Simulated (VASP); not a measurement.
OSZICAR of a VASP run on Ga36N35Si:

OSZICAR:
```
       N       E                     dE             d eps       ncg     rms          rms(c)
DAV:   1    -0.509910842169E+03   -0.50991E+03   -0.22583E+01   750   0.124E+01    0.996E+00
DAV:   2    -0.510073617121E+03   -0.16277E+00   -0.72774E-01   867   0.145E+00    0.689E+00
DAV:   3    -0.510026847169E+03    0.46770E-01   -0.18216E-02   828   0.344E-01    0.401E+00
DAV:   4    -0.510006965362E+03    0.19882E-01   -0.14515E-02   834   0.217E-01    0.228E+00
DAV:   5    -0.510001070403E+03    0.58950E-02   -0.38849E-03   834   0.113E-01    0.127E+00
DAV:   6    -0.509998927186E+03    0.21432E-02   -0.86096E-04   834   0.672E-02    0.710E-01
DAV:   7    -0.509998203042E+03    0.72414E-03   -0.33507E-04   834   0.451E-02    0.395E-01
DAV:   8    -0.509997968766E+03    0.23428E-03   -0.10049E-04   834   0.249E-02    0.221E-01
DAV:   9    -0.509997895103E+03    0.73663E-04   -0.34700E-05   636   0.139E-02    0.123E-01
DAV:  10    -0.509997874772E+03    0.20331E-04   -0.13882E-05   456   0.871E-03    0.672E-02
DAV:  11    -0.509997870757E+03    0.40150E-05   -0.55824E-06   474   0.450E-03
   1 F= -.50999787E+03 E0= -.50999787E+03  d E =-.676726E-16  mag=     1.0000
```

Question: Which electronic solver shows in the log?

Answer: It is blocked Davidson (ALGO = Normal, or the opening steps of other solvers). The INCAR had ALGO = Normal.

Question: How was spin treated?

Answer: Collinear spin (ISPIN = 2): the summary line carries one mag value, 1.00 μB in the cell.

Question: Can the final energy be trusted as converged?

Answer: Self-consistency was reached. It stopped with EDIFF = 1E-5, NELM = 50 (HSE06 screened hybrid, plane waves, VASP's PBE PAW potentials (set 64)).  The cell is charged, with a uniform compensating background. The supercell is sampled at Γ alone, which is coarse: total energies, pressure and levels can be off, energies of defects by several tenths of an eV.

The cell is a supercell with a defect, built from GaN (wurtzite): Si_N, charge -2. The unpaired electron isn't bound at the defect: its moment is spread thinly over the whole cell (0.007 μB on Si), as for an electron in the host's conduction band. The cell's shape comes from a PBE relaxation. The total moment is imposed (NUPDOWN), so this need not be the lowest spin state.
